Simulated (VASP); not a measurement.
Calculation: PBE GGA, VASP's PBE PAW potentials (set 64) (plane waves; VASP 6.6.1).

VASP input:

### INCAR
```
! general
SYSTEM = Ca(110) slab
PREC   = Normal
ENCUT  = 400
LREAL  = .FALSE.   ! projection in real space or not
LASPH  = .TRUE.   ! aspherical one-centre terms

! electronic loop
EDIFF  = 1E-5   ! SCF stop (eV)
NELM   = 100   ! most electronic steps
NELMIN = 4
ALGO   = Normal   ! blocked Davidson

! smearing
ISMEAR = 1
SIGMA  = 0.1

! functional
GGA    = PE   ! PBE

! ions
IBRION = 2   ! conjugate gradients
NSW    = 50
ISIF   = 2   ! forces and stress, cell fixed
EDIFFG = -0.03   ! ionic stop

! output
LWAVE  = .TRUE.
LCHARG = .FALSE.

! other
LDIPOL = .TRUE.
IDIPOL = 3
DIPOL  = 0.5 0.5 0.5
```

File POSCAR:
```
Ca(110) slab
1.0
  3.9066755651   0.0000000000   0.0000000000
  0.0000000000   5.5248733426   0.0000000000
  0.0000000000   0.0000000000  26.5718367562
Ca
6
Direct
  0.0000000000   0.0000000000   0.3162210000
  0.5000000000   0.5000000000   0.3897330000
  0.0000000000   0.0000000000   0.4632440000
  0.5000000000   0.5000000000   0.5367560000
  0.0000000000   0.0000000000   0.6102670000
  0.5000000000   0.5000000000   0.6837790000
```

### KPOINTS
```
Automatic mesh
0
Gamma
7 5 1
0 0 0
```

POTCAR, in this order: Ca_sv (PBE.64 set). Program: vasp_std.

Output of the run:

**OSZICAR**
```
       N       E                     dE             d eps       ncg     rms          rms(c)
DAV:   1     0.393224956253E+03    0.39322E+03   -0.27613E+04  1264   0.111E+03
DAV:   2     0.224315367099E+02   -0.37079E+03   -0.36742E+03   964   0.352E+02
DAV:   3    -0.596189309102E+01   -0.28393E+02   -0.28045E+02  1332   0.569E+01
DAV:   4    -0.109878429921E+02   -0.50259E+01   -0.49966E+01  1600   0.233E+01
DAV:   5    -0.115034026260E+02   -0.51556E+00   -0.51477E+00  1296   0.576E+00    0.597E+00
DAV:   6    -0.106314498555E+02    0.87195E+00   -0.14277E+01  1120   0.109E+01    0.429E+00
DAV:   7    -0.101779785040E+02    0.45347E+00   -0.51955E+00  1112   0.566E+00    0.231E+00
DAV:   8    -0.101349549619E+02    0.43024E-01   -0.84046E-01  1104   0.259E+00    0.485E-01
DAV:   9    -0.101347755019E+02    0.17946E-03   -0.82072E-02  1180   0.107E+00    0.216E-01
DAV:  10    -0.101366235829E+02   -0.18481E-02   -0.13041E-02  1128   0.613E-01    0.114E-01
DAV:  11    -0.101373183336E+02   -0.69475E-03   -0.24844E-03  1184   0.242E-01    0.664E-02
DAV:  12    -0.101379724288E+02   -0.65410E-03   -0.66875E-04  1072   0.816E-02    0.269E-02
DAV:  13    -0.101381411121E+02   -0.16868E-03   -0.47197E-04  1040   0.508E-02    0.249E-02
DAV:  14    -0.101382830713E+02   -0.14196E-03   -0.87136E-05   856   0.321E-02    0.134E-02
DAV:  15    -0.101383733042E+02   -0.90233E-04   -0.62965E-05   768   0.236E-02    0.516E-03
DAV:  16    -0.101384007223E+02   -0.27418E-04   -0.16368E-05   736   0.104E-02    0.375E-03
DAV:  17    -0.101384162302E+02   -0.15508E-04   -0.97906E-06   696   0.726E-03    0.166E-03
DAV:  18    -0.101384287317E+02   -0.12502E-04   -0.28477E-06   688   0.445E-03    0.108E-03
DAV:  19    -0.101384436907E+02   -0.14959E-04   -0.14893E-06   624   0.315E-03    0.970E-04
DAV:  20    -0.101384515457E+02   -0.78550E-05   -0.41623E-07   576   0.224E-03
   1 F= -.10138452E+02 E0= -.10138130E+02  d E =-.101385E+02
       N       E                     dE             d eps       ncg     rms          rms(c)
DAV:   1    -0.101387937130E+02   -0.35002E-03   -0.10144E-01   912   0.208E+00    0.630E-02
DAV:   2    -0.101389818436E+02   -0.18813E-03   -0.24965E-03   992   0.319E-01    0.247E-02
DAV:   3    -0.101389825172E+02   -0.67362E-06   -0.15879E-04  1224   0.510E-02    0.104E-02
DAV:   4    -0.101389829157E+02   -0.39847E-06   -0.36627E-05   776   0.225E-02
   2 F= -.10138983E+02 E0= -.10138639E+02  d E =-.531370E-03
       N       E                     dE             d eps       ncg     rms          rms(c)
DAV:   1    -0.101385038381E+02    0.47868E-03   -0.91267E-01   864   0.626E+00    0.190E-01
DAV:   2    -0.101401943072E+02   -0.16905E-02   -0.22482E-02   976   0.958E-01    0.748E-02
DAV:   3    -0.101401905838E+02    0.37234E-05   -0.14337E-03  1344   0.154E-01    0.311E-02
DAV:   4    -0.101401985084E+02   -0.79246E-05   -0.32330E-04   984   0.641E-02    0.162E-02
DAV:   5    -0.101401933163E+02    0.51921E-05   -0.74859E-05   796   0.340E-02
   3 F= -.10140193E+02 E0= -.10139775E+02  d E =-.174177E-02
       N       E                     dE             d eps       ncg     rms          rms(c)
DAV:   1    -0.101342279841E+02    0.59705E-02   -0.36564E+00   864   0.126E+01    0.377E-01
DAV:   2    -0.101410034683E+02   -0.67755E-02   -0.90327E-02   968   0.193E+00    0.147E-01
DAV:   3    -0.101409817533E+02    0.21715E-04   -0.56713E-03  1352   0.310E-01    0.612E-02
DAV:   4    -0.101410038325E+02   -0.22079E-04   -0.12841E-03  1136   0.129E-01    0.322E-02
DAV:   5    -0.101409834162E+02    0.20416E-04   -0.28583E-04   780   0.677E-02    0.131E-02
DAV:   6    -0.101409910573E+02   -0.76411E-05   -0.38476E-05   824   0.271E-02
   4 F= -.10140991E+02 E0= -.10140424E+02  d E =-.253951E-02
```

OUTCAR:
```
------------------------ aborting loop because EDIFF is reached ----------------------------------------
  FORCE on cell =-STRESS in cart. coord.  units (eV):
  Direction    XX          YY          ZZ          XY          YZ          ZX
  --------------------------------------------------------------------------------------
  Total        0.0928424     -1.4575414     -0.2873574      0.0000000      0.0000000      0.0000000
  in kB        0.2593617     -4.0717418     -0.8027527      0.0000000      0.0000000      0.0000000
  external PRESSURE =      -1.5383776 kB  Pullay stress =       0.0000000 kB
  volume of cell :      573.52
      direct lattice vectors                 reciprocal lattice vectors
     3.906675565  0.000000000  0.000000000     0.255972113  0.000000000  0.000000000
     0.000000000  5.524873343  0.000000000     0.000000000  0.180999624  0.000000000
     0.000000000  0.000000000 26.571836756     0.000000000  0.000000000  0.037633830
 POSITION                                       TOTAL-FORCE (eV/Angst)
 -----------------------------------------------------------------------------------
      0.00000      0.00000      8.42415         0.000000      0.000000      0.014140
      1.95334      2.76244     10.35749         0.000000      0.000000      0.009350
      0.00000      0.00000     12.27982         0.000000      0.000000      0.018253
      1.95334      2.76244     14.29202         0.000000      0.000000     -0.018253
      0.00000      0.00000     16.21434         0.000000      0.000000     -0.009350
      1.95334      2.76244     18.14769         0.000000      0.000000     -0.014140
 -----------------------------------------------------------------------------------
    total drift:                               -0.000000      0.000000      0.000000
  FREE ENERGIE OF THE ION-ELECTRON SYSTEM (eV)
  ---------------------------------------------------
  free  energy   TOTEN  =       -10.1409910573 eV

  energy  without entropy=      -10.1392910774  energy(sigma->0) =      -10.14042440

 reached required accuracy - stopping structural energy minimisation
```
(Selected blocks of OUTCAR.)

CONTCAR:
```
Ca(110) slab
   1.00000000000000
     3.9066755651000000    0.0000000000000000    0.0000000000000000
     0.0000000000000000    5.5248733426000003    0.0000000000000000
     0.0000000000000000    0.0000000000000000   26.5718367561999997
  Ca
     6
Direct
     0.0000000000000000    0.0000000000000000    0.3170330968458275
     0.5000000000000000    0.5000000000000000    0.3897921476958623
     0.0000000000000000    0.0000000000000000    0.4621367116689894
     0.5000000000000000    0.5000000000000000    0.5378632883310106
     0.0000000000000000    0.0000000000000000    0.6102078523041378
     0.5000000000000000    0.5000000000000000    0.6829669031541724
```

File OUTCAR:
```
 val. band max:       -0.6363327333   @ k =   0.4286   0.2000   0.0000

 cond. band min:      -0.6172744593   @ k =   0.2857   0.2000   0.0000


 Fermi energy:        -0.6225367541

 k-point     1 :       0.0000    0.0000    0.0000
  band No.  band energies     occupation
      1     -43.3799      2.00000
      2     -43.3799      2.00000
      3     -42.6581      2.00000
      4     -42.6573      2.00000
      5     -42.6277      2.00000
      6     -42.6203      2.00000
      7     -24.3847      2.00000
      8     -24.3847      2.00000
      9     -24.3464      2.00000
     10     -24.3464      2.00000
     11     -24.2840      2.00000
     12     -24.2840      2.00000
     13     -23.6749      2.00000
     14     -23.6749      2.00000
     15     -23.6635      2.00000
     16     -23.6525      2.00000
     17     -23.6235      2.00000
     18     -23.6063      2.00000
     19     -23.6034      2.00000
     20     -23.5983      2.00000
     21     -23.5871      2.00000
     22     -23.5764      2.00000
     23     -23.5665      2.00000
     24     -23.5615      2.00000
     25      -4.4321      2.00000
     26      -3.8366      2.00000
     27      -2.8761      2.00000
     28      -1.8047      2.00000
     29      -0.8996      2.00064
     30      -0.8384      2.00927
     31      -0.4638     -0.04727
     32      -0.2183     -0.00000
     33       0.1639     -0.00000
     34       0.2418     -0.00000
     35       0.2434     -0.00000
     36       0.3581     -0.00000

 k-point     2 :       0.1429    0.0000    0.0000
  band No.  band energies     occupation
      1     -43.3790      2.00000
      2     -43.3790      2.00000
      3     -42.6571      2.00000
      4     -42.6564      2.00000
      5     -42.6266      2.00000
      6     -42.6199      2.00000
      7     -24.3835      2.00000
      8     -24.3835      2.00000
      9     -24.3449      2.00000
     10     -24.3449      2.00000
     11     -24.2973      2.00000
     12     -24.2973      2.00000
...
```

The cell is a thin slab with vacuum, built from Ca (fcc): (110) face.
